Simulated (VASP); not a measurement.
Band gaps of Se (trig) from VASP (PAW), without and with spin-orbit coupling. Semilocal levels are at their own relaxed cell, HSE06 and mBJ at cells from separate PBE relaxations, which differ between the runs without and with spin-orbit coupling (mBJ: a = 4.53 and 4.49 Å). Their two gaps therefore differ by geometry as well, and no spin-orbit shift is given for them.   Without a dispersion term in the relaxation, distances and binding between the weakly bound layers, chains or molecules are unreliable, and so is what depends on them. mBJ is a potential without an energy functional, so only the levels count.

The cell of the PBE run:

```yaml
crystal:
  lattice:
    - [2.23850, -3.87719, 0.00000]
    - [2.23850, 3.87719, 0.00000]
    - [0.00000, 0.00000, 5.05407]
  atoms:
    - { symbol: Se, position: [0.00000, 0.22159, 0.66667] }
    - { symbol: Se, position: [0.77841, 0.77841, 0.00000] }
    - { symbol: Se, position: [0.22159, 0.00000, 0.33333] }
```

| level | gap without SOC (eV) | gap with SOC (eV) | shift (eV) |
|---|---|---|---|
| PBE | 0.97 | 0.95 | -0.02 |
| r2SCAN | 1.32 | … | … |
| mBJ (TB09) | 1.49 | 1.42 | – |
| HSE06 | 1.80 | 1.73 | – |

Problem. The r2SCAN entries marked … are withheld; estimate them.

Solution. 
- r2SCAN, gap with SOC (eV): 1.30
- r2SCAN, shift (eV): -0.02

Only levels that ran to the end are used. Left out are those held back, those with too coarse a band path, GW runs whose mesh misses a band edge, hybrids' fits of cells that aren't cubic and levels without matching references; a question may draw on a part of the rest.

The compound is Se in the trig structure.
